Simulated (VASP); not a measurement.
Method: PBE GGA with D3 dispersion (Becke-Johnson damping), VASP's PBE PAW potentials (set 64) (plane waves; VASP).

VASP input:

### POSCAR
```
Ni3Sn4
1
    6.0885228637    -2.0199759561    -0.0164850908
    6.0885228637     2.0199759561    -0.0164850908
   -1.3605017255     0.0000000000     5.0240765862
Sn Ni
4 3
Direct
  0.1713046179   0.1713046179   0.8113526699
  0.8286953821   0.8286953821   0.1886473301
  0.4283598031   0.4283598031   0.6868134594
  0.5716401969   0.5716401969   0.3131865406
  0.0000000000   0.0000000000   0.0000000000
  0.2160256301   0.2160256301   0.3355276498
  0.7839743699   0.7839743699   0.6644723502
```

File KPOINTS:
```
k-points along high-symmetry lines
10
Line-mode
Reciprocal
  0.000000   0.000000   0.000000 ! GAMMA
 -0.279607   0.279607   0.000000 ! C

 -0.720393  -0.279607   0.000000 ! C_2
 -0.500000  -0.500000   0.000000 ! Y_2

 -0.500000  -0.500000   0.000000 ! Y_2
  0.000000   0.000000   0.000000 ! GAMMA

  0.000000   0.000000   0.000000 ! GAMMA
 -0.500000  -0.500000   0.500000 ! M_2

 -0.500000  -0.500000   0.500000 ! M_2
 -0.738327  -0.261673   0.500000 ! D

 -0.261673   0.261673   0.500000 ! D_2
  0.000000   0.000000   0.500000 ! A

  0.000000   0.000000   0.500000 ! A
  0.000000   0.000000   0.000000 ! GAMMA

 -0.500000   0.000000   0.500000 ! L_2
  0.000000   0.000000   0.000000 ! GAMMA

  0.000000   0.000000   0.000000 ! GAMMA
 -0.500000   0.000000   0.000000 ! V_2
```

**INCAR**
```
ENCUT  =  400   ! plane-wave cut-off (eV)
GGA  =  PE   ! PBE
ALGO  =  Normal   ! blocked Davidson
LORBIT  =  11   ! lm-projected
LASPH  =  .True.   ! aspherical one-centre terms
ICHARG  =  11   ! fixed density
LCHARG  =  .False.
EDIFF  =  1E-7   ! SCF stop (eV)
PREC  =  Accurate
LWAVE  =  .False.
ISMEAR  =  0
LREAL  =  .False.   ! projection in real space or not
LMAXMIX  =  4   ! l cut-off of mixed one-centre charges
SYSTEM  =  Ni3Sn4
NELM  =  100
SIGMA  =  0.05
IVDW  =  12   ! D3, Becke-Johnson
```

POTCAR, in this order: Sn_d Ni (PBE.64 set). Program: vasp_std. Read from the step before: CHGCAR.

The run wrote:

### OSZICAR
```
       N       E                     dE             d eps       ncg     rms          rms(c)
DAV:   1     0.834571342775E+03    0.83457E+03   -0.34697E+04  9325   0.241E+03
DAV:   2     0.100465701427E+03   -0.73411E+03   -0.72074E+03  9180   0.623E+02
DAV:   3    -0.251537847132E+02   -0.12562E+03   -0.12338E+03  9409   0.226E+02
DAV:   4    -0.318578517663E+02   -0.67041E+01   -0.66336E+01 10502   0.580E+01
DAV:   5    -0.320541050652E+02   -0.19625E+00   -0.19609E+00 12744   0.935E+00
DAV:   6    -0.320594968120E+02   -0.53917E-02   -0.53915E-02 13542   0.135E+00
DAV:   7    -0.320596443870E+02   -0.14757E-03   -0.14757E-03 13381   0.207E-01
DAV:   8    -0.320596481612E+02   -0.37742E-05   -0.37752E-05 13473   0.340E-02
DAV:   9    -0.320596482602E+02   -0.99017E-07   -0.99019E-07 11358   0.607E-03
   1 F= -.35232995E+02 E0= -.35230653E+02  d E =-.468326E-02
```

OUTCAR:
```
 val. band max:       10.1439154847   @ k =  -0.1744   0.1744   0.5000

 cond. band min:      10.1530473144   @ k =  -0.5735  -0.4265   0.0000



 k-point     1 :       0.0000    0.0000    0.0000
  band No.  band energies     occupation
      1     -11.6043      2.00000
      2     -11.5519      2.00000
      3     -11.5312      2.00000
      4     -11.4823      2.00000
      5     -11.4784      2.00000
      6     -11.4772      2.00000
      7     -11.4572      2.00000
      8     -11.4305      2.00000
      9     -11.4245      2.00000
     10     -11.3957      2.00000
     11     -11.3947      2.00000
     12     -11.3763      2.00000
     13     -11.3683      2.00000
     14     -11.3666      2.00000
     15     -11.3483      2.00000
     16     -11.3307      2.00000
     17     -11.3260      2.00000
     18     -11.3129      2.00000
     19     -11.2998      2.00000
     20     -11.2948      2.00000
     21      -1.7115      2.00000
     22       2.4518      2.00000
     23       2.5738      2.00000
     24       3.6324      2.00000
     25       4.8739      2.00000
     26       5.7317      2.00000
     27       6.4308      2.00000
     28       6.9497      2.00000
     29       7.1975      2.00000
     30       7.2846      2.00000
     31       7.2928      2.00000
     32       7.4217      2.00000
     33       7.7623      2.00000
     34       7.7648      2.00000
     35       8.2279      2.00000
     36       8.3615      2.00000
     37       8.4703      2.00000
     38       8.4741      2.00000
     39       8.5007      2.00000
     40       8.6631      2.00000
     41       9.1265      2.00000
     42       9.5986      2.00000
     43       9.7272      2.00000
     44      10.4646      0.00000
     45      10.7947      0.00000
     46      11.8232      0.00000
     47      14.1889      0.00000
     48      14.2082      0.00000
     49      14.5578      0.00000
     50      14.7313      0.00000
     51      15.4085      0.00000

...
```

The density is held fixed in this step, so its total energy and stress have no physical meaning. Unless said otherwise, spin-orbit coupling is left out, though it shifts the bands of the heavy elements here.

The structure comes from a measured Ni3Sn4 entry (C2/m) of the Crystallography Open Database, whose conditions weren't checked. It was relaxed first. The run is not spin-polarised, so no magnetic state was tried.
